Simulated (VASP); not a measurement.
Level of theory: PBE GGA, VASP's PBE PAW potentials (set 64) (plane waves; VASP).

VASP input:

### KPOINTS
```
Automatic mesh
0
Gamma
4 4 3
0 0 0
```

INCAR:
```
! general
SYSTEM  = SiSe2
PREC    = Accurate
ENCUT   = 300
LREAL   = .FALSE.
LASPH   = .TRUE.

! electronic loop
EDIFF   = 1E-6
NELM    = 100
ALGO    = Normal
LMAXMIX = 4

! smearing
ISMEAR  = 0
SIGMA   = 0.01

! functional
GGA     = PE

! ions
ISIF    = 2

! output
LWAVE   = .FALSE.
LCHARG  = .FALSE.
```

File POSCAR:
```
SiSe2
1
   -3.3516200000     4.7426150000     2.9469800000
    3.3516200000    -4.7426150000     2.9469800000
    3.3516200000     4.7426150000    -2.9469800000
Si Se
2 4
Direct
  0.7433510000   0.7415290000   0.0042850000
  0.2458720000   0.2497820000  -0.0146510000
  0.3804070000   0.6854810000   0.0764590000
  0.6358350000   0.3255740000   0.9420740000
  0.1062210000   0.1873100000   0.3154370000
  0.8883140000   0.8103240000   0.6763960000
```

POTCAR, in this order: Si Se (PBE.64 set). Program: vasp_std.

What VASP printed:

OSZICAR:
```
       N       E                     dE             d eps       ncg     rms          rms(c)
DAV:   1     0.131946738766E+03    0.13195E+03   -0.91648E+03  1040   0.835E+02
DAV:   2    -0.168444995959E+02   -0.14879E+03   -0.14355E+03  1460   0.176E+02
DAV:   3    -0.274615576337E+02   -0.10617E+02   -0.10524E+02  1252   0.542E+01
DAV:   4    -0.276788707942E+02   -0.21731E+00   -0.21655E+00  1328   0.842E+00
DAV:   5    -0.276842697681E+02   -0.53990E-02   -0.53967E-02  1276   0.129E+00    0.103E+01
DAV:   6    -0.272486472517E+02    0.43562E+00   -0.55684E-01  1240   0.352E+00    0.597E+00
DAV:   7    -0.271440916667E+02    0.10456E+00   -0.57556E-01  1164   0.364E+00    0.961E-01
DAV:   8    -0.271455283062E+02   -0.14366E-02   -0.48207E-02  1240   0.123E+00    0.382E-01
DAV:   9    -0.271460965701E+02   -0.56826E-03   -0.16901E-03  1300   0.252E-01    0.163E-01
DAV:  10    -0.271462295438E+02   -0.13297E-03   -0.23668E-04  1260   0.886E-02    0.575E-02
DAV:  11    -0.271462996104E+02   -0.70067E-04   -0.90920E-05  1204   0.601E-02    0.231E-02
DAV:  12    -0.271463015231E+02   -0.19127E-05   -0.47446E-06  1236   0.126E-02    0.121E-02
DAV:  13    -0.271463035603E+02   -0.20372E-05   -0.32171E-06  1028   0.109E-02    0.500E-03
DAV:  14    -0.271463037480E+02   -0.18771E-06   -0.22870E-07   748   0.301E-03
   1 F= -.27146304E+02 E0= -.27146304E+02  d E =-.331559E-29
```

**OUTCAR**
```
------------------------ aborting loop because EDIFF is reached ----------------------------------------
  FORCE on cell =-STRESS in cart. coord.  units (eV):
  Direction    XX          YY          ZZ          XY          YZ          ZX
  --------------------------------------------------------------------------------------
  Total        3.7085246      3.3363828      4.0019742     -2.9333363      0.4947174      4.2461109
  in kB       31.7104150     28.5283487     34.2196093    -25.0820258      4.2301709     36.3071439
  external PRESSURE =      31.4861243 kB  Pullay stress =       0.0000000 kB
  volume of cell :      187.37
      direct lattice vectors                 reciprocal lattice vectors
    -3.351620000  4.742615000  2.946980000     0.000000000  0.105427069  0.169665217
     3.351620000 -4.742615000  2.946980000     0.149181590  0.000000000  0.169665217
     3.351620000  4.742615000 -2.946980000     0.149181590  0.105427069  0.000000000
  FREE ENERGIE OF THE ION-ELECTRON SYSTEM (eV)
  ---------------------------------------------------
  free  energy   TOTEN  =       -27.1463037480 eV

  energy  without entropy=      -27.1463037480  energy(sigma->0) =      -27.14630375
```
(Selected blocks of OUTCAR.)

The structure comes from a computed database's SiSe2 entry; how it stands against other phases isn't given here. The cell was not relaxed at this level, atoms are displaced from their ideal sites.
